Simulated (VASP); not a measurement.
Computed with PBE GGA, VASP's PBE PAW potentials (set 64) (plane waves; VASP).

A VASP calculation is set up with these files.

**INCAR**
```
SYSTEM = Cu3Au
PREC = Accurate; ENCUT = 400; LREAL = .FALSE.
LASPH = .TRUE.
EDIFF = 1E-6; NELM = 100; ALGO = Normal
LMAXMIX = 6
ISMEAR = 1; SIGMA = 0.1
GGA = PE
ISIF = 2
LWAVE = .FALSE.; LCHARG = .FALSE.
```

File POSCAR:
```
Cu3Au
1
    3.7500000000     0.0000000000     0.0000000000
    0.0000000000     3.7500000000     0.0000000000
    0.0000000000     0.0000000000     3.7500000000
Cu Au
3 1
Direct
  0.0000000000   0.5000000000   0.5000000000
  0.5000000000   0.0000000000   0.5000000000
  0.5000000000   0.5000000000   0.0000000000
  0.0000000000   0.0000000000   0.0000000000
```

### KPOINTS
```
Regular mesh
0
Gamma
 6 6 6
```

POTCAR, in this order: Cu Au (PBE.64 set). Program: vasp_std.

Unless said otherwise, spin-orbit coupling is left out, though it shifts the bands of the heavy elements here.

Question: What does the run give for the energy per atom (σ→0), pressure, band gap (on the k-mesh)?

Answer: 
| Quantity | Result |
|---|---|
| energy per atom (σ→0) | -3.641 eV/atom |
| band gap (on the k-mesh) | none (metal, semimetal or under 0.01 eV) |
| pressure | 3.34 GPa |

**OSZICAR**
```
...
DAV:   9    -0.145951827922E+02   -0.34981E-02   -0.30563E-01  1596   0.132E+01    0.199E+00
DAV:  10    -0.145644118016E+02    0.30771E-01   -0.14164E-01  1698   0.101E+01    0.128E-01
DAV:  11    -0.145654818723E+02   -0.10701E-02   -0.13726E-02  1314   0.119E+00    0.220E-01
DAV:  12    -0.145653020018E+02    0.17987E-03   -0.39825E-04  1508   0.242E-01    0.855E-02
DAV:  13    -0.145652588745E+02    0.43127E-04   -0.22074E-04  1544   0.161E-01    0.124E-02
DAV:  14    -0.145652597414E+02   -0.86692E-06   -0.20263E-05  1288   0.473E-02    0.621E-03
DAV:  15    -0.145652598480E+02   -0.10660E-06   -0.33166E-07   578   0.851E-03
   1 F= -.14565260E+02 E0= -.14565767E+02  d E =0.152162E-02
```

The compound is Cu3Au in the L1_2 structure. The cell was not relaxed at this level.
